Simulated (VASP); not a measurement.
OSZICAR of a VASP run on Ge43H16P:

OSZICAR:
```
       N       E                     dE             d eps       ncg     rms          rms(c)
DAV:   1    -0.246934477496E+03   -0.24693E+03   -0.72551E-05  3288   0.522E-02    0.900E-03
DAV:   2    -0.246934474610E+03    0.28860E-05   -0.24551E-04  3472   0.973E-02    0.111E-02
DAV:   3    -0.246934441842E+03    0.32767E-04   -0.53209E-05  2984   0.470E-02    0.118E-03
DAV:   4    -0.246934442022E+03   -0.18002E-06   -0.25534E-06  2528   0.321E-03
   1 F= -.24693444E+03 E0= -.24693430E+03  d E =-.286710E-03  mag=     1.0000
```

Question: Which electronic solver shows in the log?

Answer: It is blocked Davidson (ALGO = Normal, or the opening steps of other solvers). The INCAR had ALGO = Normal.

Question: How was spin treated?

Answer: Collinear spin (ISPIN = 2): the summary line carries one mag value, 1.00 μB in the cell.

Question: Can the final energy be trusted as converged?

Answer: The calculation finished and met its thresholds. It stopped with EDIFF = 1E-6, NELM = 100 (PBE GGA, plane waves, VASP's PBE PAW potentials (set 64)). This is a single-point run: the ions were held fixed, and the largest force left on them is 0.057 eV/Å.

The cell is a thin slab with vacuum, built from Ge (diamond). The total moment is imposed (NUPDOWN), so this need not be the lowest spin state.
